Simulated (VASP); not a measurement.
A run of VASP 6.6.1:

File INCAR:

```
SYSTEM = Be2Ru
PREC     = Accurate       ! precision mode
ENCUT    = 520            ! plane-wave cutoff, eV
EDIFF    = 1E-6           ! SCF threshold, eV
ISMEAR   = 0              ! smearing method
SIGMA    = 0.1            ! smearing width, eV
LREAL    = .FALSE.        ! projectors in reciprocal space
LASPH    = .TRUE.         ! aspherical terms in the spheres
NELM     = 100            ! most SCF steps
ALGO     = Fast           ! electronic algorithm
ISIF     = 2              ! what is computed and relaxed
LWAVE    = .FALSE.        ! write WAVECAR
LCHARG   = .FALSE.        ! write CHGCAR
LDIPOL   = .TRUE.       
IDIPOL   = 3            
DIPOL    = 0.5 0.5 0.275
GGA      = PE             ! functional
NBANDS   = 16             ! bands
```

File KPOINTS:

```
Automatic mesh
0
G
  24 24 1
  0 0 0
```

File POSCAR:

```
Be2Ru
1.0
    2.5791999350      0.0000000000      0.0000000000
   -1.2895999675      2.2336526652      0.0000000000
    0.0000000000      0.0000000000     30.8837557773
Be Ru
2 1
Direct
    0.3333333333      0.6666666667      0.3354751914
    0.6666666667      0.3333333333      0.2149759947
    0.0000000000      0.0000000000      0.2752255930
```

Potentials or basis: VASP PAW PBE potentials, release 64 (Be, Ru_pv).

Run with:

```bash
$ cat potpaw_PBE.64/Be/POTCAR potpaw_PBE.64/Ru_pv/POTCAR > POTCAR
$ mpirun -np 1 vasp_std > vasp.out
```

Hardware: 1 thread of Intel(R) Xeon(R) Platinum 8488C (Sapphire Rapids), on a shared host.

Q: How long does it take, and how much memory?

A: It took 4.1 min on 1 thread of Intel(R) Xeon(R) Platinum 8488C (Sapphire Rapids) (shared host), peak memory 0.4 GiB. Counts: scf iterations 23, k points 61.
